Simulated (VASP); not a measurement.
An input for Quantum ESPRESSO's pw.x (written as the equivalent of a VASP run, and not itself run):

```
&CONTROL
  calculation = 'scf'
  pseudo_dir = './pseudo'
  outdir = './out'
  tprnfor = .true.
  tstress = .true.
/
&SYSTEM
  ibrav = 0
  nat = 4
  ntyp = 2
  ecutwfc = 86
  occupations = 'smearing'
  smearing = 'gaussian'
  degauss = 0.003675
  input_dft = 'pbe'
  noncolin = .true.
  lspinorb = .true.
/
&ELECTRONS
  conv_thr = 7.3e-08
  electron_maxstep = 100
/
ATOMIC_SPECIES
  Sn 118.710 Sn.upf
  Se 78.971 Se.upf
CELL_PARAMETERS angstrom
     2.1451229   -5.9939608    0.0000000
     2.1451229    5.9939608    0.0000000
     0.0000000    0.0000000    4.2935649
ATOMIC_POSITIONS crystal
  Sn   0.1275381  0.8724619  0.2500000
  Sn   0.8724619  0.1275381  0.7500000
  Se   0.3559313  0.6440687  0.2500000
  Se   0.6440687  0.3559313  0.7500000
K_POINTS automatic
  4 4 4 0 0 0
```

### Question
Translate this input to VASP (INCAR, KPOINTS, POSCAR, choice of POTCAR).

### Answer
One answer among several that fit: 
**KPOINTS**
```
kpoints
0
Gamma
 4 4 4
```

POSCAR:
```
SnSe
1.0
  2.1451228943  -5.9939607929   0.0000000000
  2.1451228943   5.9939607929   0.0000000000
  0.0000000000   0.0000000000   4.2935648761
Sn Se
2 2
Cartesian
  2.1451228943   4.4650441636   1.0733912190
  2.1451228943  -4.4650441636   3.2201736571
  2.1451228943   1.7270837763   1.0733912190
  2.1451228943  -1.7270837763   3.2201736571
```

INCAR:
```
! general
SYSTEM     = SnSe
PREC       = Accurate
ENCUT      = 400
LREAL      = .FALSE.
LASPH      = .TRUE.

! electronic loop
EDIFF      = 1E-6
NELM       = 100
ALGO       = Normal
LMAXMIX    = 4

! smearing
ISMEAR     = 0
SIGMA      = 0.05

! functional
GGA        = PE
GGA_COMPAT = .FALSE.

! spin
MAGMOM     = 0 0 0 0 0 0 0 0 0 0 0 0
LSORBIT    = .TRUE.

! output
LWAVE      = .TRUE.
LCHARG     = .FALSE.
```

POTCAR, in this order: Sn_d Se (PBE.64 set). Program: vasp_ncl.

Limits of the translation: the potentials are each code's own (VASP's PAW set, PseudoDojo norm-conserving files, fully relativistic, in pw.x), so ENCUT and ecutwfc are chosen apart and not converted; conv_thr bounds pw.x's estimated SCF error, while EDIFF bounds the energy change between steps.

The structure comes from a computed database's SnSe entry (Cmcm); how it stands against other phases isn't given here. It was relaxed first.
